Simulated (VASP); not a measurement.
Data:

```yaml
crystal:
  lattice:
    - [0.00000, 2.00619, 2.00619]
    - [2.00619, 0.00000, 2.00619]
    - [2.00619, 2.00619, 0.00000]
  atoms:
    - { symbol: Li, position: [0.00000, 0.00000, 0.00000] }
    - { symbol: H, position: [0.50000, 0.50000, 0.50000] }
```

Method: TPSS meta-GGA, VASP's PBE PAW potentials (set 64) (plane waves; VASP). Run with 520 eV cut-off, 11×11×11 Γ-centred mesh, Gaussian smearing of 0.050 eV, potentials Li_sv H.

The job: LiH (rock salt), 2 atoms, TPSS, static run, 520 eV, 11×11×11 Γ-centred mesh. Roughly how much core time does it take on a busy server core?

About 60 core-seconds (one run on a shared machine, a rough figure). It had 56 irreducible k-points, 6 bands, up to 444 plane waves and 41 electronic steps.

The compound is LiH in the rock salt structure. This cell is one point of a volume scan, at 1.06 of the reference volume.
